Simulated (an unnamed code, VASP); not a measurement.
## SnTeS: VASP beside the unnamed code

The input INCAR:

```
PREC = Accurate
ENCUT = 520
EDIFF = 1E-7
ISMEAR = 0
SIGMA = 0.1
LREAL = F
LASPH = T
NELM = 100
ALGO = Normal
ISIF = 2
LWAVE = F
LCHARG = F
LDIPOL = T
IDIPOL = 3
DIPOL = 0.5 0.5 0.500
GGA = PE
IVDW = 12
NBANDS = 20
```

KPOINTS

```
Automatic mesh
0
Gamma
  6 6 1
```

File POSCAR:

```
SnTeS
1.0
    3.3741178400      0.0000000000      0.0000000000
   -1.6870589200      2.9220717648      0.0000000000
    0.0000000000      0.0000000000     32.0000000000
Sn S Te
1 1 1
Direct
    0.0000000000      0.0000000000      0.5000000000
    0.3333333333      0.6666666667      0.5494952400
    0.3333333333      0.6666666667      0.4505047600
```

Input for the unnamed code:

```yaml
crystal:
  lattice:
    - [3.37411784, 0.0, 0.0]
    - [-1.68705892, 2.9220717648, 0.0]
    - [0.0, 0.0, 32.0]
  atoms:
    - { symbol: Sn, position: [0.0, 0.0, 0.5] }
    - { symbol: S, position: [0.3333333333, 0.6666666667, 0.54949524] }
    - { symbol: Te, position: [0.3333333333, 0.6666666667, 0.45050476] }
  periodic: [true, true, false]
basis:
  ecutwfc: 420
kpoints:
  mp_grid: { grid: [6, 6, 1] }
hamiltonian:
  xc: pbe
  dispersion: d3bj
scf:
  occupations: { method: gaussian, width: 0.1 }
output:
  forces: true
  stress: true
  eigenvalues: true
```

The cell was built by a generator and needn't be a form met in nature.

Alike in both runs: task single point; functional PBE; dispersion D3(BJ); k mesh 6 × 6 × 1; occupations gaussian, width 0.1 eV; no spin polarisation.

|  | VASP | unnamed code |
| --- | --- | --- |
| version | VASP 6.6.1 | unnamed code |
| potentials or method | VASP PAW PBE potentials, release 64 (Sn_d, S, Te) | scalar-relativistic, plane waves, PAW |
| plane-wave cutoff (eV) | 520 | 420 |
| valence electrons in the cell | 26 | 36 |

```tsv
	VASP	unnamed code	unnamed code less VASP
gap on the k mesh at the Fermi level (eV)	none	none	-
rms of the force components (eV/Å)	3.890	3.852	-0.0380
work function, face that differs most (eV)	5.58	5.60	+0.022
```

Atom by atom the forces differ by 0.040 eV/Å (rms over components). A gap of «none» marks a metal or a gap that the smearing closes. The functional is the same, so the differences come from potentials, cutoffs and numerics. The two sets of potentials don't hold the same shells in valence.

Spin-orbit coupling is left out, which matters for the levels of Te.
